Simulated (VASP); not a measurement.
```
CELL_PARAMETERS angstrom
      2.11610    -3.68260     0.00000
      2.11610     3.68260     0.00000
      0.00000     0.00000     6.76945
ATOMIC_POSITIONS crystal
  Mg 0.00000 0.00000 0.00000
  I  0.33333 0.66667 0.24200
  I  0.68242 0.34909 0.75800
```

The base run (VASP): PBE GGA, plane waves, VASP's PBE PAW potentials (set 64). Run with 400 eV cut-off, 6×6×3 Γ-centred mesh, Gaussian smearing of 0.050 eV, potentials Mg I.

One setting is varied; ΔE counts from the most expensive setting. The base run took about 20 core-seconds. The timings are rough (shared machines, no repeats); factors under 2 mean little.

The pressure holds a Pulay error that falls with the cut-off, as the column shows.

```tsv
setting	cost over the base run	electronic steps	ΔE (meV/atom)	pressure (GPa)
ENCUT = 350	within a factor of 2	12	0.1	0.34
base run	reference	12	0.1	0.35
ENCUT = 450	within a factor of 2	12	0.1	0.36
ENCUT = 500	within a factor of 2	12	0.0	0.36
ENCUT = 550	within a factor of 2	12	0.0	0.36
ENCUT = 700	___	12	0.0	0.36
ENCUT = 800	about 3 times	12	0.0	0.36
```

Complete the blanks.

- ENCUT = 700, cost over the base run: about 2 times

Left out are runs that failed, have no time on record or changed the cell.

The compound is MgI2 in the 1T layered structure. The cell was not relaxed at this level, it is distorted from the ideal structure.
